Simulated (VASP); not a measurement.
Computed with r2SCAN meta-GGA, VASP's PBE PAW potentials (set 64) (plane waves; VASP).

The input files of a VASP run:

KPOINTS:
```
Automatic mesh
0
gamma
  11 11 8
0 0 0
```

### POSCAR
```
AlB2
1.0
  1.4970540767  -2.5929732646   0.0000000000
  1.4970540767   2.5929732646   0.0000000000
  0.0000000000   0.0000000000   3.2763819335
Al B
1 2
Cart
  0.0000000000   0.0000000000   3.2763819335
  1.4970540767   0.8643261502   1.6381909668
  1.4970540767  -0.8643261502   1.6381909668
```

### INCAR
```
SIGMA = 0.1   # width (eV)
EDIFF = 1E-6   # SCF stop (eV)
ISIF = 3
NELM = 100   # most electronic steps
ENCUT = 520   # plane-wave cut-off (eV)
PREC = Accurate
EDIFFG = -0.02
LMIXTAU = .True.
METAGGA = R2SCAN
SYSTEM = AlB2
NSW = 60
LWAVE = .False.
LCHARG = .False.
LASPH = .True.   # aspherical one-centre terms
LREAL = .False.   # projection in real space or not
ISMEAR = 1
IBRION = 2
ALGO = Normal
```

POTCAR, in this order: Al B (PBE.64 set). Program: vasp_std.

The resulting files:

OSZICAR:
```
       N       E                     dE             d eps       ncg     rms          rms(c)
DAV:   1     0.104745666972E+01    0.10475E+01   -0.40138E+03  1344   0.903E+02
DAV:   2    -0.238344928922E+02   -0.24882E+02   -0.23911E+02  1840   0.130E+02
DAV:   3    -0.241326612979E+02   -0.29817E+00   -0.29228E+00  1664   0.167E+01
DAV:   4    -0.241336996701E+02   -0.10384E-02   -0.10386E-02  1952   0.795E-01
DAV:   5    -0.241337001477E+02   -0.47757E-06   -0.47690E-06  1784   0.155E-02    0.615E+00
DAV:   6    -0.216731470184E+02    0.24606E+01   -0.33206E+00  1464   0.131E+01    0.317E+00
DAV:   7    -0.215048131163E+02    0.16833E+00   -0.63421E-01  1728   0.586E+00    0.992E-01
DAV:   8    -0.214969395021E+02    0.78736E-02   -0.21505E-01  1480   0.491E+00    0.551E-01
DAV:   9    -0.215771785820E+02   -0.80239E-01   -0.54841E-02  1320   0.237E+00    0.233E-01
DAV:  10    -0.215786838405E+02   -0.15053E-02   -0.12729E-02  1560   0.128E+00    0.139E-01
DAV:  11    -0.215777286643E+02    0.95518E-03   -0.22022E-03  1392   0.599E-01    0.486E-02
DAV:  12    -0.215775437427E+02    0.18492E-03   -0.52400E-04  1488   0.294E-01    0.115E-02
DAV:  13    -0.215774720943E+02    0.71648E-04   -0.65005E-05  1584   0.108E-01    0.485E-03
DAV:  14    -0.215774811657E+02   -0.90714E-05   -0.61532E-06  1800   0.305E-02    0.258E-03
DAV:  15    -0.215774789121E+02    0.22536E-05   -0.17690E-06  1224   0.174E-02    0.152E-03
DAV:  16    -0.215774798711E+02   -0.95900E-06   -0.39576E-07   808   0.924E-03
   1 F= -.21577480E+02 E0= -.21577372E+02  d E =-.215775E+02
       N       E                     dE             d eps       ncg     rms          rms(c)
DAV:   1    -0.215776523272E+02   -0.17342E-03   -0.10515E-02  1384   0.131E+00    0.806E-02
DAV:   2    -0.215777985191E+02   -0.14619E-03   -0.29850E-04  1848   0.155E-01    0.439E-02
DAV:   3    -0.215777913806E+02    0.71386E-05   -0.48611E-05  1504   0.659E-02    0.942E-03
DAV:   4    -0.215778065477E+02   -0.15167E-04   -0.24727E-05  1392   0.573E-02    0.643E-03
DAV:   5    -0.215778150515E+02   -0.85037E-05   -0.77875E-06  1360   0.362E-02    0.463E-03
DAV:   6    -0.215778148411E+02    0.21031E-06   -0.18473E-06   888   0.164E-02
   2 F= -.21577815E+02 E0= -.21577683E+02  d E =-.334970E-03
       N       E                     dE             d eps       ncg     rms          rms(c)
DAV:   1    -0.215779768991E+02   -0.16185E-03   -0.13498E-03  1360   0.468E-01    0.319E-02
DAV:   2    -0.215779858431E+02   -0.89441E-05   -0.37094E-05  1840   0.550E-02    0.171E-02
DAV:   3    -0.215779738615E+02    0.11982E-04   -0.63829E-06  1552   0.238E-02    0.316E-03
DAV:   4    -0.215779772856E+02   -0.34241E-05   -0.30613E-06  1376   0.198E-02    0.235E-03
DAV:   5    -0.215779752636E+02    0.20220E-05   -0.65140E-07   728   0.108E-02    0.150E-03
DAV:   6    -0.215779780503E+02   -0.27867E-05   -0.47313E-07   704   0.835E-03    0.698E-04
DAV:   7    -0.215779779970E+02    0.53298E-07   -0.11614E-08   672   0.129E-03
   3 F= -.21577978E+02 E0= -.21577854E+02  d E =-.498126E-03
```

### OUTCAR
```
------------------------ aborting loop because EDIFF is reached ----------------------------------------
  FORCE on cell =-STRESS in cart. coord.  units (eV):
  Direction    XX          YY          ZZ          XY          YZ          ZX
  --------------------------------------------------------------------------------------
  Total        0.0322588      0.0322588     -0.0523600      0.0000000     -0.0000000     -0.0000000
  in kB        2.0431362      2.0431355     -3.3162662      0.0000000     -0.0000000     -0.0000000
  external PRESSURE =       0.2566685 kB  Pullay stress =       0.0000000 kB
  volume of cell :       25.30
      direct lattice vectors                 reciprocal lattice vectors
     1.494234175 -2.588089054  0.000000000     0.334619572 -0.193192734  0.000000000
     1.494234175  2.588089054 -0.000000000     0.334619572  0.193192734  0.000000000
    -0.000000000 -0.000000000  3.270644388     0.000000000  0.000000000  0.305750146
 POSITION                                       TOTAL-FORCE (eV/Angst)
 -----------------------------------------------------------------------------------
     -0.00000     -0.00000      3.27064        -0.000000      0.000000      0.000000
      1.49423      0.86270      1.63532         0.000000     -0.000000     -0.000000
      1.49423     -0.86270      1.63532        -0.000000      0.000000      0.000000
 -----------------------------------------------------------------------------------
    total drift:                                0.000000     -0.000000      0.000000
  FREE ENERGIE OF THE ION-ELECTRON SYSTEM (eV)
  ---------------------------------------------------
  free  energy   TOTEN  =       -21.5779779970 eV

  energy  without entropy=      -21.5776052139  energy(sigma->0) =      -21.57785374

 reached required accuracy - stopping structural energy minimisation
```
(Selected blocks of OUTCAR.)

**CONTCAR**
```
AlB2
   1.00000000000000
     1.4942341746674543   -2.5880890535949388    0.0000000000000000
     1.4942341746674543    2.5880890535949388   -0.0000000000000000
    -0.0000000000000000   -0.0000000000000000    3.2706443877515832
  Al              B
     1     2
Direct
     0.0000000000000000    0.0000000000000000    1.0000000000000000
     0.3333330000000032    0.6666669999999968    0.5000000000000000
     0.6666669999999968    0.3333330000000032    0.5000000000000000
```

The compound is AlB2 in the AlB2 type structure. This run relaxes it. Symmetry was kept, so distortions that lower it aren't found. The start is the result of an earlier pass. The electron count is odd and the run is not spin-polarised, which forces a metal.
